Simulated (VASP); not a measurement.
Method: r2SCAN meta-GGA, VASP's PBE PAW potentials (set 64) (plane waves; VASP 6.6.1).

VASP ran on this input.

### INCAR
```
! general
SYSTEM   =  HCl
PREC     =  Accurate
ENCUT    =  400
LREAL    =  F
LASPH    =  T

! electronic loop
EDIFF    =  1E-6
NELM     =  100
ALGO     =  Normal
LMIXTAU  =  T

! smearing
ISMEAR   =  0
SIGMA    =  0.05

! functional
METAGGA  =  R2SCAN

! ions
IBRION   =  2
NSW      =  60
ISIF     =  3
EDIFFG   =  -0.02

! output
LWAVE    =  F
LCHARG   =  F
```

POSCAR:
```
HCl
1.0
  3.0673507930  -2.4247766588   0.0000000000
  3.0673507930   2.4247766588   0.0000000000
  0.0000000000   0.0000000000   4.9137319491
H Cl
2 2
direct
  0.9530676945   0.0469323055   0.1873072153
  0.0469323055   0.9530676945   0.6873072153
  0.7684209357   0.2315790643   0.9826927847
  0.2315790643   0.7684209357   0.4826927847
```

KPOINTS:
```
Automatic mesh
0
Gamma
5 5 4
0 0 0
```

POTCAR, in this order: H Cl (PBE.64 set). Program: vasp_std.

Output of the run:

### OSZICAR
```
...
DAV:   5    -0.212426859932E+02    0.42245E-01   -0.47184E-02   648   0.252E+00    0.257E-01
DAV:   6    -0.212885907458E+02   -0.45905E-01   -0.30897E-02   648   0.197E+00    0.493E-02
DAV:   7    -0.212890520750E+02   -0.46133E-03   -0.64964E-04   764   0.295E-01    0.303E-02
DAV:   8    -0.212888653665E+02    0.18671E-03   -0.30326E-04   676   0.219E-01    0.335E-02
DAV:   9    -0.212890435510E+02   -0.17818E-03   -0.18956E-04   672   0.173E-01    0.850E-03
DAV:  10    -0.212892179683E+02   -0.17442E-03   -0.85212E-05   664   0.108E-01    0.349E-03
DAV:  11    -0.212892152611E+02    0.27072E-05   -0.36691E-06   748   0.222E-02    0.215E-03
DAV:  12    -0.212892201513E+02   -0.48902E-05   -0.21577E-06   528   0.178E-02    0.868E-04
DAV:  13    -0.212892205809E+02   -0.42968E-06   -0.28161E-07   524   0.640E-03
   6 F= -.21289221E+02 E0= -.21289221E+02  d E =-.183872E-01
       N       E                     dE             d eps       ncg     rms          rms(c)
DAV:   1    -0.213600641866E+02   -0.70844E-01   -0.10837E+01   648   0.245E+01    0.203E+00
DAV:   2    -0.213092656831E+02    0.50799E-01   -0.53724E-01   748   0.624E+00    0.809E-01
DAV:   3    -0.212960462542E+02    0.13219E-01   -0.50328E-02   664   0.210E+00    0.554E-01
DAV:   4    -0.212871063818E+02    0.89399E-02   -0.31656E-02   648   0.198E+00    0.268E-01
DAV:   5    -0.212985700700E+02   -0.11464E-01   -0.19032E-02   648   0.165E+00    0.144E-01
DAV:   6    -0.213013103339E+02   -0.27403E-02   -0.55866E-03   656   0.866E-01    0.512E-02
DAV:   7    -0.213023504215E+02   -0.10401E-02   -0.90532E-04   716   0.344E-01    0.176E-02
DAV:   8    -0.213023760286E+02   -0.25607E-04   -0.22487E-04   668   0.179E-01    0.652E-03
DAV:   9    -0.213024596932E+02   -0.83665E-04   -0.12267E-04   656   0.135E-01    0.329E-03
DAV:  10    -0.213024967610E+02   -0.37068E-04   -0.97920E-06   712   0.372E-02    0.340E-03
DAV:  11    -0.213025015122E+02   -0.47511E-05   -0.18246E-06   504   0.171E-02    0.220E-03
DAV:  12    -0.213025036593E+02   -0.21471E-05   -0.97070E-07   480   0.124E-02    0.534E-04
DAV:  13    -0.213025037735E+02   -0.11415E-06   -0.12477E-07   372   0.384E-03
   7 F= -.21302504E+02 E0= -.21302504E+02  d E =-.316704E-01
       N       E                     dE             d eps       ncg     rms          rms(c)
DAV:   1    -0.213037736725E+02   -0.12700E-02   -0.19164E+00   660   0.108E+01    0.165E+00
DAV:   2    -0.212999874251E+02    0.37862E-02   -0.11815E-01   780   0.300E+00    0.486E-01
DAV:   3    -0.212953689983E+02    0.46184E-02   -0.11532E-02   668   0.103E+00    0.266E-01
DAV:   4    -0.212953203382E+02    0.48660E-04   -0.61042E-03   656   0.822E-01    0.106E-01
DAV:   5    -0.212946424057E+02    0.67793E-03   -0.36749E-03   648   0.727E-01    0.749E-02
DAV:   6    -0.212967901342E+02   -0.21477E-02   -0.17591E-03   648   0.474E-01    0.363E-02
DAV:   7    -0.212970546095E+02   -0.26448E-03   -0.12842E-04   728   0.143E-01    0.190E-02
DAV:   8    -0.212970235184E+02    0.31091E-04   -0.39156E-05   672   0.806E-02    0.901E-03
DAV:   9    -0.212970723012E+02   -0.48783E-04   -0.14824E-05   664   0.483E-02    0.181E-03
DAV:  10    -0.212970767183E+02   -0.44170E-05   -0.41025E-06   668   0.233E-02    0.289E-03
DAV:  11    -0.212970769539E+02   -0.23567E-06   -0.46820E-07   520   0.832E-03
   8 F= -.21297077E+02 E0= -.21297077E+02  d E =0.542682E-02
       N       E                     dE             d eps       ncg     rms          rms(c)
DAV:   1    -0.213092374950E+02   -0.12161E-01   -0.74045E-01   660   0.669E+00    0.105E+00
DAV:   2    -0.213069796740E+02    0.22578E-02   -0.45114E-02   780   0.188E+00    0.295E-01
DAV:   3    -0.213052952529E+02    0.16844E-02   -0.43584E-03   664   0.631E-01    0.169E-01
DAV:   4    -0.213048330055E+02    0.46225E-03   -0.25881E-03   648   0.533E-01    0.671E-02
DAV:   5    -0.213053438042E+02   -0.51080E-03   -0.14034E-03   648   0.449E-01    0.414E-02
DAV:   6    -0.213057131073E+02   -0.36930E-03   -0.59795E-04   648   0.277E-01    0.250E-02
DAV:   7    -0.213058410560E+02   -0.12795E-03   -0.62798E-05   704   0.967E-02    0.943E-03
DAV:   8    -0.213058339420E+02    0.71141E-05   -0.17920E-05   692   0.527E-02    0.433E-03
DAV:   9    -0.213058497006E+02   -0.15759E-04   -0.59726E-06   660   0.299E-02    0.127E-03
DAV:  10    -0.213058510696E+02   -0.13689E-05   -0.95885E-07   488   0.116E-02    0.163E-03
DAV:  11    -0.213058509560E+02    0.11359E-06   -0.16474E-07   456   0.423E-03
   9 F= -.21305851E+02 E0= -.21305851E+02  d E =-.334718E-02
       N       E                     dE             d eps       ncg     rms          rms(c)
DAV:   1    -0.213058511246E+02   -0.55004E-07   -0.10826E-04   676   0.811E-02    0.124E-02
DAV:   2    -0.213058506309E+02    0.49366E-06   -0.66503E-06   772   0.226E-02
  10 F= -.21305851E+02 E0= -.21305851E+02  d E =-.334686E-02
       N       E                     dE             d eps       ncg     rms          rms(c)
DAV:   1    -0.213065301926E+02   -0.67907E-03   -0.15275E-02   648   0.919E-01    0.123E-01
DAV:   2    -0.213062272136E+02    0.30298E-03   -0.65228E-04   680   0.206E-01    0.465E-02
DAV:   3    -0.213061523933E+02    0.74820E-04   -0.22969E-04   668   0.114E-01    0.241E-02
DAV:   4    -0.213061641074E+02   -0.11714E-04   -0.46133E-05   648   0.807E-02    0.149E-02
DAV:   5    -0.213061604685E+02    0.36389E-05   -0.26010E-05   656   0.630E-02    0.391E-03
DAV:   6    -0.213061628435E+02   -0.23750E-05   -0.84105E-06   660   0.339E-02    0.213E-03
DAV:   7    -0.213061647183E+02   -0.18748E-05   -0.13089E-06   500   0.143E-02    0.168E-03
DAV:   8    -0.213061642099E+02    0.50841E-06   -0.61968E-07   464   0.937E-03
  11 F= -.21306164E+02 E0= -.21306164E+02  d E =-.313579E-03
       N       E                     dE             d eps       ncg     rms          rms(c)
DAV:   1    -0.213103579490E+02   -0.41932E-02   -0.13870E-01   648   0.277E+00    0.373E-01
DAV:   2    -0.213076089628E+02    0.27490E-02   -0.58573E-03   680   0.618E-01    0.140E-01
DAV:   3    -0.213069264806E+02    0.68248E-03   -0.20703E-03   672   0.343E-01    0.722E-02
DAV:   4    -0.213069964422E+02   -0.69962E-04   -0.44080E-04   648   0.248E-01    0.457E-02
DAV:   5    -0.213069822315E+02    0.14211E-04   -0.21639E-04   656   0.181E-01    0.128E-02
DAV:   6    -0.213069957707E+02   -0.13539E-04   -0.65699E-05   668   0.952E-02    0.651E-03
DAV:   7    -0.213070126238E+02   -0.16853E-04   -0.13200E-05   704   0.449E-02    0.545E-03
DAV:   8    -0.213070107317E+02    0.18922E-05   -0.46137E-06   700   0.276E-02    0.214E-03
DAV:   9    -0.213070147928E+02   -0.40611E-05   -0.12410E-06   452   0.147E-02    0.101E-03
DAV:  10    -0.213070150009E+02   -0.20812E-06   -0.45799E-07   476   0.854E-03
  12 F= -.21307015E+02 E0= -.21307015E+02  d E =-.116437E-02
       N       E                     dE             d eps       ncg     rms          rms(c)
DAV:   1    -0.213219950716E+02   -0.14980E-01   -0.56129E-01   648   0.559E+00    0.755E-01
DAV:   2    -0.213107094614E+02    0.11286E-01   -0.23640E-02   680   0.124E+00    0.282E-01
DAV:   3    -0.213079867281E+02    0.27227E-02   -0.82872E-03   672   0.687E-01    0.146E-01
DAV:   4    -0.213081244795E+02   -0.13775E-03   -0.17746E-03   648   0.497E-01    0.933E-02
DAV:   5    -0.213081647339E+02   -0.40254E-04   -0.86035E-04   648   0.363E-01    0.259E-02
DAV:   6    -0.213082061166E+02   -0.41383E-04   -0.25088E-04   664   0.187E-01    0.131E-02
DAV:   7    -0.213082683284E+02   -0.62212E-04   -0.52375E-05   704   0.901E-02    0.109E-02
DAV:   8    -0.213082622990E+02    0.60294E-05   -0.18645E-05   696   0.558E-02    0.427E-03
DAV:   9    -0.213082767395E+02   -0.14441E-04   -0.47419E-06   672   0.283E-02    0.238E-03
DAV:  10    -0.213082779816E+02   -0.12420E-05   -0.20023E-06   608   0.171E-02    0.170E-03
DAV:  11    -0.213082783816E+02   -0.40005E-06   -0.65247E-07   452   0.923E-03
  13 F= -.21308278E+02 E0= -.21308278E+02  d E =-.242775E-02
```

### OUTCAR
```
------------------------ aborting loop because EDIFF is reached ----------------------------------------
  FORCE on cell =-STRESS in cart. coord.  units (eV):
  Direction    XX          YY          ZZ          XY          YZ          ZX
  --------------------------------------------------------------------------------------
  Total       -0.0732498     -0.0388363      0.0227470      0.0000000      0.0000000      0.0000000
  in kB       -1.5533775     -0.8235855      0.4823857      0.0000000      0.0000000      0.0000000
  external PRESSURE =      -0.6315257 kB  Pullay stress =       0.0000000 kB
  volume of cell :       75.55
      direct lattice vectors                 reciprocal lattice vectors
     2.986455959 -2.483742062  0.000000000     0.167422526 -0.201309149  0.000000000
     2.986455959  2.483742062  0.000000000     0.167422526  0.201309149  0.000000000
     0.000000000  0.000000000  5.092688725     0.000000000  0.000000000  0.196359930
 POSITION                                       TOTAL-FORCE (eV/Angst)
 -----------------------------------------------------------------------------------
      2.98646     -2.19804      0.89371         0.000000      0.019683     -0.003024
      2.98646      2.19804      3.44005         0.000000     -0.019683     -0.003024
      2.98646     -1.27459      5.06474         0.000000      0.002743      0.003024
      2.98646      1.27459      2.51839         0.000000     -0.002743      0.003024
 -----------------------------------------------------------------------------------
    total drift:                                0.000000     -0.000000      0.001083
  FREE ENERGIE OF THE ION-ELECTRON SYSTEM (eV)
  ---------------------------------------------------
  free  energy   TOTEN  =       -21.3082783816 eV

  energy  without entropy=      -21.3082783816  energy(sigma->0) =      -21.30827838

 reached required accuracy - stopping structural energy minimisation
```
(Selected blocks of OUTCAR.)

CONTCAR:
```
HCl
   1.00000000000000
     2.9864559590437847   -2.4837420616971189    0.0000000000000000
     2.9864559590437847    2.4837420616971189    0.0000000000000000
     0.0000000000000000    0.0000000000000000    5.0926887249594861
  H               Cl
     2     2
Direct
     0.9424863718176829    0.0575136281823171    0.1754888768992224
     0.0575136281823171    0.9424863718176829    0.6754888768992224
     0.7565870422473873    0.2434129577526127    0.9945111231007793
     0.2434129577526127    0.7565870422473873    0.4945111231007792
```

Energy and stress use the plane-wave basis of the starting cell.

The structure comes from a measured HCl entry (Cmc2_1) of the Crystallography Open Database, whose conditions weren't checked. This run relaxes it. Symmetry was kept, so distortions that lower it aren't found. The start is the result of an earlier pass.
